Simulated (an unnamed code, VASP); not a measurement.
# MoS2 in two plane-wave programs, part 2 of 2

Aim: how closely do two programs agree when they are given the same cell, functional and k mesh? The cell is taken from a series of runs on this material, whose earlier steps may have relaxed, scaled, displaced or heated it; both programs get it as it stands.

VASP 6.6.1 and the unnamed code.

So far: Set-up; VASP: zone-centre phonons, PBEsol.

## (3) the unnamed code: zone-centre phonons, PBEsol

Level of this step: the unnamed code beside VASP: Kohn-Sham DFT, plane waves, PBEsol (unnamed code).

The unnamed code runs on its PAW soft_1 files.

The same cell, functional and mesh now go to the unnamed code, which takes its cutoff from its data sets.

input.yaml

```yaml
crystal:
  lattice:
    - [3.1720060648, 0.0, 0.0]
    - [-1.5860030324, 2.7470378331, 0.0]
    - [0.0, 0.0, 30.0]
  atoms:
    - { symbol: Mo, position: [0.3333333333, 0.6666666667, 0.3333333333] }
    - { symbol: S, position: [0.6666666667, 0.3333333333, 0.3849222403] }
    - { symbol: S, position: [0.6666666667, 0.3333333333, 0.2817444264] }
  periodic: [true, true, false]
kpoints:
  mp_grid: { grid: [12, 12, 1] }
hamiltonian:
  xc: pbesol
  pseudopotentials: { kind: paw, paw: { folder: soft_1 }, xc_functional: pbe }
scf:
  occupations: { method: fixed }
output:
  eigenvalues: true
phonons:
  method: dfpt
```

Run with:

```
$ dft run input.yaml --threads 4 --pin off --max-ram 16384MiB --backend cpu --events-out ev --progress --plain --runs-dir out
```

Numbers of over 12 decimals in the logs are rounded to 6 here.

The log of the run:

```text
Engine: dft, x86_64-unknown-linux-gnu
Pseudopotentials: kind: paw
Pseudopotential: Mo, paw, valence charge 14, recommended cutoff 420 eV (normal), soft_1/Mo.paw
Pseudopotential: S, paw, valence charge 6, recommended cutoff 420 eV (normal), soft_1/S.paw
Functional definition: PBEsol
  exchange = pbesol_x
  correlation = pbesol_c
Crystal: 3 atoms, lattice volume = 261.409 Å³
Basis set: ecut = 420 eV, 5081 PW (Γ), exchange–correlation on 48×48×432 points (8 copies of the dense FFT grid, shifted against one another)
Bands: 17, of which v1, the nominal top of the filled ones, is band 13 counted from 1 (12 counted from 0)
Symmetry: 12 space group operations
k-points: 43 of 144 (irreducible under 2 space group operations, time reversal used)
Non-local potential: Mo, projectors of the file, l = 0: 3, l = 1: 2, l = 2: 2, l = 3: 1
Non-local potential: S, projectors of the file, l = 0: 2, l = 1: 2, l = 2: 1
PAW form: soft (Blöchl's): semilocal exchange-correlation on the pseudo side does not see the compensation charge
PAW frozen core: Mo, regenerated for the run's functional, and the local potential with it (the file was generated under x = pbe(κ = 0.804, μ = 0.219515), c = pbe(β = 0.066725))
PAW frozen core: S, regenerated for the run's functional, and the local potential with it (the file was generated under x = pbe(κ = 0.804, μ = 0.219515), c = pbe(β = 0.066725))
PAW one-centre angular grid: Mo, 590 points (default); XC on 64 Gauss nodes
PAW one-centre angular grid: S, 110 points (default); XC on 64 Gauss nodes
Initial density: superposition of atomic densities (neutral atoms: chi_scale 0, normalization atom)
Initial wavefunctions: pseudopotential atomic-orbital guess
Functional: x = pbesol(κ = 0.804, μ = 0.123457), c = pbesol(β = 0.046)
SCF iter   1: F=—  HF=-6671.633083 eV  |F-HF|=—  |Δ(HF+E_count)|=         —  Δρ=3.95e-2  dr2=6.08e0  ethr=3.10e-3  ⟨swp⟩=7.7  Hψ=5307  notcnv=0  defer=63
preconditioner: auto → none  [insulator: Δε(μ)=1.834 eV  Ē_g=8.955 eV  n_scr=16 (ndim 8)  ℏωp=9.7 eV  f_vac=0.760  ε∞_Penn≈2.2]
SCF iter   2: F=—  HF=-6672.827634 eV  |F-HF|=—  |Δ(HF+E_count)|=    1.19e0  Δρ=5.33e-2  dr2=2.06e1  ethr=3.10e-3  ⟨swp⟩=5.9  Hψ=3029  notcnv=0  defer=73  recentre
SCF iter   3: F=—  HF=-6670.474615 eV  |F-HF|=—  |Δ(HF+E_count)|=    2.35e0  Δρ=1.99e-2  dr2=1.59e0  ethr=3.10e-3  ⟨swp⟩=5.9  Hψ=2712  notcnv=0  defer=75
SCF iter   4: F=—  HF=-6670.171676 eV  |F-HF|=—  |Δ(HF+E_count)|=   3.03e-1  Δρ=5.22e-3  dr2=3.20e-2  ethr=3.10e-3  ⟨swp⟩=4.2  Hψ=2076  notcnv=0  defer=75
SCF iter   5: F=—  HF=-6670.166617 eV  |F-HF|=—  |Δ(HF+E_count)|=   5.06e-3  Δρ=1.30e-3  dr2=7.03e-3  ethr=1.23e-4  ⟨swp⟩=3.7  Hψ=1770  notcnv=0  defer=86
SCF iter   6: F=—  HF=-6670.165183 eV  |F-HF|=—  |Δ(HF+E_count)|=   1.43e-3  Δρ=1.52e-4  dr2=2.81e-5  ethr=2.70e-5  ⟨swp⟩=4.0  Hψ=1665  notcnv=0  defer=86
SCF iter   7: F=—  HF=-6670.165175 eV  |F-HF|=—  |Δ(HF+E_count)|=   8.72e-6  Δρ=3.60e-5  dr2=2.97e-6  ethr=1.08e-7  ⟨swp⟩=4.5  Hψ=2003  notcnv=0  defer=86
SCF iter   8: F=—  HF=-6670.165171 eV  |F-HF|=—  |Δ(HF+E_count)|=   3.58e-6  Δρ=8.73e-6  dr2=2.23e-7  ethr=1.14e-8  ⟨swp⟩=3.0  Hψ=1457  notcnv=0  defer=83
SCF iter   9: F=—  HF=-6670.165171 eV  |F-HF|=—  |Δ(HF+E_count)|=   2.76e-9  Δρ=9.14e-7  dr2=2.32e-9  ethr=8.58e-10  ⟨swp⟩=3.2  Hψ=1316  notcnv=0  defer=83
SCF iter  10: F=—  HF=-6670.165171 eV  |F-HF|=—  |Δ(HF+E_count)|=   1.22e-9  Δρ=1.95e-7  dr2=1.41e-10  ethr=8.92e-12  ⟨swp⟩=4.4  Hψ=2028  notcnv=0  defer=83
SCF iter  11: F=—  HF=-6670.165171 eV  |F-HF|=—  |Δ(HF+E_count)|=  1.25e-10  Δρ=1.92e-7  dr2=4.08e-10  ethr=1.00e-12  ⟨swp⟩=22.7  Hψ=9325  notcnv=0
SCF iter  12: F=-6670.165171 eV  HF=-6670.165171 eV  |F-HF|=4.09e-11  |Δ(HF+E_count)|=  7.19e-11  Δρ=3.51e-8  dr2=3.01e-12  ethr=1.00e-12  ⟨swp⟩=8.8  Hψ=5064  notcnv=0
SCF 1 converged in 12 iterations: F = -6670.165171 eV  dr2 = 3.01e-12
  greatest PAW one-centre occupation: 0.999 electrons in one spin orbital (limit 2), on the Mo atom at site 0 (counted from 0), in its partial waves of l = 0
DFPT response loops at Γ: preconditioner auto → none (the input reference at scf.mixing.eps_inf says where Resta's filter doesn't serve); β = 0.50; Broyden in place of MSR1
SCF converged after 12 iterations
Free energy (F): -6670.165171 eV
Harris-Foulkes:  -6670.165171 eV  (|F-HF|=4.09e-11)
Internal energy: -6670.165171 eV  (E = F + TS)
E sigma→0 (E₀):  -6670.165171 eV
Fermi energy:    -5.957046 eV
--- Per-component energies (eV) ---
  E_band       = -577.243260
  E_kinetic    = 633.819419
  E_local      = -44482.595258  (includes V_loc(G=0)·N_el)
  E_nonlocal   = 219.033128
  E_hartree    = 21808.480967
  E_xc         = -351.498509
  E_vxc        = -384.707356  (∫ρ·V_xc dr)
  E_paw        = -4338.565518  (= ΣΔE_a)
  E_vpaw       = -179.755134  (= ΣTr[D̂ρ^β])
  E_aug_tail   = 0.000042  (compensation charges beyond the density's cutoff)
  E_ewald      = 19840.827359
  E_core_change = 0.333199  (= ΣΔE_core)
  E_smearing   = -0.000000  (= −TS)
  E_closure    = -0.000000  (closes the sum)
  Σ components = -6670.165171   (vs F -6670.165171, Δ=0.00e0)
--- Band table (eV; the first three rows and the last of 43) ---
  k-point 0: bands = [... 9 lower, -7.7327, -7.5347, -7.5347, -5.9570, -3.1829, -3.1829, -2.8800, -2.8800]
  k-point 1: bands = [... 9 lower, -8.2747, -7.7009, -7.1469, -6.0114, -3.3237, -3.1688, -3.0021, -2.9961]
  k-point 2: bands = [... 9 lower, -8.2610, -8.0920, -7.0325, -6.2572, -3.6198, -3.3824, -3.2860, -2.5667]
  k-point 42: bands = [... 9 lower, -9.2435, -8.9546, -7.5760, -6.5368, -3.7742, -3.1255, -2.8457, -1.2927]
--- Phonons (Γ-DFPT): 4 representative perturbations + reference, on 43 of 144 k-points (Σ response iterations 17) ---
  k mesh reduced under 2 symmetry operations, with k and −k counted as one. Each operation leaves every solved perturbation unchanged. A smaller set is not used because it would not reduce the number of displacements times k-points to solve
  ASR residual: 9.728e-5 → 0.000e0 eV/Å²; symmetrization residual: 4.305e-6 eV/Å²
  ASR residual per site (eV/Å²): 9.73e-5 5.21e-5 5.21e-5
  Γ frequencies (cm⁻¹): 0.00 0.00 0.00 283.05 283.05 381.82 381.82 405.25 467.74
  non-analytic LO–TO correction: not included (Born effective charges unavailable; polar crystals: no LO–TO splitting at Γ)
```

Wall time 22 s (4 threads of Intel Xeon Platinum 8488C (Sapphire Rapids), shared host); peak memory 1.1 GiB.

## (4) Comparison

Known differences besides the potentials themselves: fixed occupations in the unnamed code, narrow Gaussian smearing in VASP; the unnamed code cuts the interaction across the vacuum, VASP repeats the sheet with a dipole correction; the cutoff is 420 eV in the unnamed code and 500 eV in VASP; the unnamed code makes its cores anew for this functional, VASP keeps those of its PBE data sets. Total energies have different zeros and are not compared.

Both answers:

```tsv
quantity	unnamed code	VASP	difference
optical mode 1 to 2 (cm⁻¹)	283.1	282.9	+0.04 %
optical mode 3 to 4 (cm⁻¹)	381.8	381.5	+0.08 %
optical mode 5 (cm⁻¹)	405.2	404.9	+0.09 %
optical mode 6 (cm⁻¹)	467.7	467.7	+0.00 %
```

Modes are paired by rising frequency and degeneracy, not by their patterns, so a pair may still set unlike modes beside each other.

## (5) Results

* r.m.s. difference of the optical zone-centre modes, each program's sorted by frequency (zone-centre phonons, PBEsol): 0.25 cm⁻¹

The r.m.s. difference of the optical zone-centre modes, each program's sorted by frequency is 0.25 cm⁻¹ (zone-centre phonons, PBEsol). How closely two codes agree says nothing of how well the functional describes the real material.

[Lines on the potential files, build, host, timing and source positions are cut from VASP's logs without a mark.]

[Logs are printed without paths, hosts, clocks, repeated set-up lines and the standing remarks that a program may print on its own settings, such as how far it seeks lower states.]

[Hosts, paths, dates, database ids (printed as entryN), source tags and the programs' standing remarks are cut or masked in the printed files.]
